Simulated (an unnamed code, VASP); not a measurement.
# Cross-check of W2CO2 (W2CO2 MXene monolayer) between VASP and the unnamed code, part 2 of 2

Aim: how closely do two programs agree when they are given the same cell, functional and k mesh? Of the first pair: The structure shown is the start of the unnamed-code relaxation below; VASP solves that cell, so the two are compared at the walk's first step.

VASP 6.6.1 and the unnamed code.

So far: The structure; the unnamed code: relaxation, PBE with D3(BJ); VASP: single point, PBE with D3(BJ), start cell, pair 1.

### 4. Differences

Known differences besides the potentials themselves: the unnamed code cuts the interaction across the vacuum, VASP repeats the sheet with a dipole correction (LDIPOL); the data sets hold 44 valence electrons in the unnamed code (on its default PAW (the set named soft_2) files) and 28 in VASP; the cutoff is 420 eV in the unnamed code and 520 eV in VASP. Total energies have different zeros and are not compared.

Forces (eV/Å; atoms numbered as in POSCAR):

| atom | unnamed code x, y, z | VASP x, y, z |
| --- | --- | --- |
| O1 | 0.000, 0.000, 0.157 | 0.000, 0.000, 0.154 |
| O2 | 0.000, 0.000, -0.157 | 0.000, 0.000, -0.154 |
| W3 | 0.000, 0.000, 2.527 | 0.000, 0.000, 2.532 |
| W4 | 0.000, 0.000, -2.527 | 0.000, 0.000, -2.532 |
| C5 | 0.000, 0.000, 0.000 | 0.000, 0.000, 0.000 |

The forces differ by 2.4 meV/Å r.m.s., which is 0.3 % of the r.m.s. force of 0.926 eV/Å (both taken over all components). Where the cell holds vacuum, a pressure given here is an average over it and none of the material.

### 5. The unnamed code: relaxation, PBE with D3(BJ)

This run makes the geometry at which the two programs are then compared.

The structure compared here is the end of the unnamed-code relaxation.

This is the run of step 2 again, met here at its other cell.

### 6. VASP: single point, PBE with D3(BJ), relaxed cell, pair 2

The same cell, functional, mesh and smearing now go to VASP, with its own data sets.

The input, INCAR:

```
SYSTEM = W2CO2
PREC = Accurate
ENCUT = 520
EDIFF = 1E-06
NELM = 120
ISMEAR = -1
SIGMA = 0.05
LREAL = .FALSE.
ALGO = Normal
GGA = PE
IVDW = 12
NBANDS = 20
LASPH = .TRUE.
LORBIT = 11
LWAVE = .FALSE.
LCHARG = .FALSE.
ISIF = 2
LDIPOL = .TRUE.
IDIPOL = 3
DIPOL = 0.5 0.5 0.342
LVHAR = .TRUE.
GGA_COMPAT = .FALSE.
NELMDL = -8
KPAR = 2
```

The input, POSCAR:

```
W2CO2
1.0
    3.0962068269      0.0000000000      0.0000000000
   -1.5481034134      2.6813937674      0.0000000000
    0.0000000000      0.0000000000     33.1687831605
O W C
2 2 1
Direct
    0.3333333333      0.6666666667      0.2742863855
    0.6666666667      0.3333333333      0.4096214767
    0.6666666667      0.3333333333      0.3086321583
    0.3333333333      0.6666666667      0.3752757039
    0.0000000000      0.0000000000      0.3419539311
```

The input, KPOINTS:

```
Automatic mesh
0
Gamma
12 12 1
0 0 0
```

The projector-augmented-wave data sets are O, W and C (PBE family, release 64).

Started as:

```
$ mpirun -np 2 vasp_std
```

Numbers of over 12 decimals in the logs are rounded to 6 here.

The program printed:

```text
[... set-up lines as in an earlier step ...]
 entering main loop
       N       E                     dE             d eps       ncg     rms          rms(c)
DAV:   1     0.257202177458E+03    0.25720E+03   -0.10282E+04   768   0.104E+03
DAV:   2    -0.156808130837E+02   -0.27288E+03   -0.26189E+03  1144   0.253E+02
DAV:   3    -0.573208280237E+02   -0.41640E+02   -0.40913E+02   928   0.115E+02
DAV:   4    -0.587263820259E+02   -0.14056E+01   -0.13830E+01  1144   0.232E+01
[...]
DAV:  23    -0.493913258274E+02   -0.24835E-05   -0.14190E-07   436   0.299E-03    0.726E-04
DAV:  24    -0.493913271177E+02   -0.12903E-05   -0.60333E-08   420   0.162E-03    0.179E-04
DAV:  25    -0.493913280343E+02   -0.91666E-06   -0.30673E-08   492   0.916E-04
   1 F= -.50560699E+02 E0= -.50555343E+02  d E =-.107104E-01
```

Hardware: 2 MPI ranks of AMD EPYC 7R43 (Zen 3), shared host.

OUTCAR, selected parts (step 6):

```text
 Edisp (eV)   -1.16937

  Total       0.07655     0.07655     0.00319     0.00000     0.00000     0.00000
  in kB       0.44538     0.44538     0.01856     0.00000     0.00000     0.00000
  external pressure =        0.30 kB  Pullay stress =        0.00 kB

 POSITION                                       TOTAL-FORCE (eV/Angst)
 -----------------------------------------------------------------------------------
     -0.00000      1.78760      9.09775        -0.000000      0.000000     -0.042156
      1.54810      0.89380     13.58665         0.000000     -0.000000      0.042156
      1.54810      0.89380     10.23695        -0.000000      0.000000      0.054703
     -0.00000      1.78760     12.44744        -0.000000      0.000000     -0.054703
      0.00000      0.00000     11.34220        -0.000000     -0.000000      0.000000
 -----------------------------------------------------------------------------------
    total drift:                               -0.000000     -0.000000      0.000016

  FREE ENERGIE OF THE ION-ELECTRON SYSTEM (eV)
  ---------------------------------------------------
  free  energy   TOTEN  =       -50.5606985335 eV

  energy  without entropy=      -50.5499881009  energy(sigma->0) =      -50.55534332

[... 1 part as in an earlier step ...]

[... 2 further parts left out ...]
[key lines of the parts left out:]
E-fermi :  -3.3141
```

### 7. Comparison

What differs besides the data sets and the points named for the pairs above, as far as they apply: the data sets hold 44 valence electrons in the unnamed code (on its default PAW (the set named soft_2) files) and 28 in VASP. Total energies have different zeros and are not compared.

Forces (eV/Å; atoms numbered as in POSCAR):

| atom | unnamed code x, y, z | VASP x, y, z |
| --- | --- | --- |
| O1 | 0.000, 0.000, 0.000 | 0.000, 0.000, -0.042 |
| O2 | 0.000, 0.000, 0.000 | 0.000, 0.000, 0.042 |
| W3 | 0.000, 0.000, 0.000 | 0.000, 0.000, 0.055 |
| W4 | 0.000, 0.000, 0.000 | 0.000, 0.000, -0.055 |
| C5 | 0.000, 0.000, 0.000 | 0.000, 0.000, 0.000 |

The forces differ by 25 meV/Å r.m.s., where the r.m.s. force is 0.000 eV/Å in the unnamed code and 0.025 eV/Å in VASP: the atoms lie near their places of rest in the unnamed code, so a percentage would say little (all taken over all components). Where the cell holds vacuum, a pressure given here is an average over it and none of the material.

### 8. What the set-up changes

Further runs change the set-up of one program: the unnamed code's method, potentials or start, or VASP's data sets, cutoff or form of LDA. The table gives that difference for each run.

| run | r.m.s. force difference (meV/Å) |
| --- | --- |
| as above | 25 |
| VASP with the data sets O, W_sv and C | 39 |

### 9. Summary of results

| Quantity | Value |
| --- | --- |
| r.m.s. force difference (single point, PBE with D3(BJ), start cell, pair 1) | 0.26 % of the r.m.s. force |
| r.m.s. force difference (single point, PBE with D3(BJ), relaxed cell, pair 2) | 25 meV/Å |

The r.m.s. force difference is 25 meV/Å (single point, PBE with D3(BJ), relaxed cell, pair 2), beyond the 12 meV/Å picked in this series as the mark of a large difference. The data sets hold unlike numbers of valence electrons (44 in the unnamed code and 28 in VASP), so part of the differences may come from the potentials. Single point, PBE with D3(BJ), relaxed cell, pair 2, VASP with the data sets O, W_sv and C: r.m.s. force difference goes from 25 to 39 meV/Å. Such differences can come from data sets, numerical settings and the points named under the comparisons, not from the functional's error against experiment.

[Lines on the potential files, build, host, timing and source positions are cut from VASP's logs without a mark.]

[Logs are printed without paths, hosts, clocks, repeated set-up lines and the standing remarks that a program may print on its own settings, such as how far it seeks lower states.]

[Hosts, paths, dates, database ids (printed as entryN), source tags and the programs' standing remarks are cut or masked in the printed files.]

[VASP runs that did not converge can be left out without a line of their own.]
